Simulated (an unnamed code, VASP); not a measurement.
**One calculation of Cs2Sb6Pd, two programs**

Contents of INCAR:

```
PREC     = Accurate       # precision mode
ENCUT    = 520            # plane-wave cutoff, eV
EDIFF    = 1E-6           # SCF threshold, eV
ISMEAR   = -1             # smearing method
SIGMA    = 0.1            # smearing width, eV
LREAL    = False          # projectors in reciprocal space
LASPH    = True           # aspherical terms in the spheres
NELM     = 60             # most SCF steps
ALGO     = Normal         # electronic algorithm
ISIF     = 2              # what is computed and relaxed
LWAVE    = False          # write WAVECAR
LCHARG   = True           # write CHGCAR
GGA      = PS             # functional
LELF     = True           # ELF
LVHAR    = True         
NBANDS   = 39             # bands
```

File KPOINTS:

```
regular mesh
0
Gamma
  3 3 3
```

The input POSCAR:

```
Cs2Sb6Pd
1.0
    0.0000000000      5.0867000000      5.0867000000
    5.0867000000      0.0000000000      5.0867000000
    5.0867000000      5.0867000000      0.0000000000
Pd Cs Sb
1 2 6
Direct
    0.0000000000      0.0000000000      0.0000000000
    0.2500000000      0.2500000000      0.2500000000
    0.7500000000      0.7500000000      0.7500000000
    0.7600000000      0.2400000000      0.2400000000
    0.2400000000      0.7600000000      0.2400000000
    0.2400000000      0.7600000000      0.7600000000
    0.7600000000      0.2400000000      0.7600000000
    0.2400000000      0.2400000000      0.7600000000
    0.7600000000      0.7600000000      0.2400000000
```

Input for the unnamed code:

```yaml
crystal:
  lattice:
    - [0.0, 5.0867, 5.0867]
    - [5.0867, 0.0, 5.0867]
    - [5.0867, 5.0867, 0.0]
  atoms:
    - { symbol: Pd, position: [0.0, 0.0, 0.0] }
    - { symbol: Cs, position: [0.25, 0.25, 0.25] }
    - { symbol: Cs, position: [0.75, 0.75, 0.75] }
    - { symbol: Sb, position: [0.76, 0.24, 0.24] }
    - { symbol: Sb, position: [0.24, 0.76, 0.24] }
    - { symbol: Sb, position: [0.24, 0.76, 0.76] }
    - { symbol: Sb, position: [0.76, 0.24, 0.76] }
    - { symbol: Sb, position: [0.24, 0.24, 0.76] }
    - { symbol: Sb, position: [0.76, 0.76, 0.24] }
  symmetry: { tolerance: 0.0003 }
kpoints:
  mp_grid: { grid: [3, 3, 3], shift: [0, 0, 0] }
magnetization:
  spin_polarized: false
scf:
  occupations: { method: fermi_dirac }
hamiltonian:
  pseudopotentials: { kind: paw }
  xc: pbesol
basis:
  ecutwfc: 420
output:
  forces: true
  stress: true
  eigenvalues: true
```

The cell was built by a generator and needn't be a form met in nature.

Alike in both runs: task single point; functional PBEsol; k mesh 3 × 3 × 3; no spin polarisation.

|  | VASP | unnamed code |
| --- | --- | --- |
| version | VASP 6.6.1 | unnamed code |
| potentials or method | VASP PAW PBE potentials, release 64 (Pd, Cs_sv, Sb) | PAW plane waves |
| plane-wave cutoff (eV) | 520 | 420 |
| occupations | fermi-dirac, width 0.1 eV | fermi-dirac |
| valence electrons in the cell | 58 | 126 |

|  | VASP | unnamed code | unnamed code less VASP |
| --- | --- | --- | --- |
| gap on the k mesh at the Fermi level (eV) | none | none | - |
| pressure (GPa) | 8.2 | 8.1 | -0.10 |
| rms of the force components (eV/Å) | 1.254 | 1.245 | -0.0092 |

Atom by atom the forces differ by 0.009 eV/Å (rms over components). A gap of «none» marks a metal or a gap that the smearing closes. The two sets of potentials don't hold the same shells in valence.

Caveats: the PAW data sets were made with another functional, which shifts forces and pressure a little (VASP). The runs have no spin-orbit coupling, so splittings on Cs, Sb are missing.

Run times:

|  | unnamed code | VASP |
| --- | --- | --- |
| wall time | 5.3 s | not given |
| run on | 1 thread | 1 core |
| processor | Intel Xeon 6975P-C (Granite Rapids) | Intel Xeon 6975P-C (Granite Rapids) |
| launch command | `dft run input.yaml --threads 1 --pin off --max-ram 2560MiB --backend cpu --events-out ev --progress --plain --runs-dir out` | `mpirun -np 1 vasp_std > vasp.out` |

Each run was timed once on a shared host, so it is rough. A run may also have computed things that aren't shown. The unnamed code was a development build.
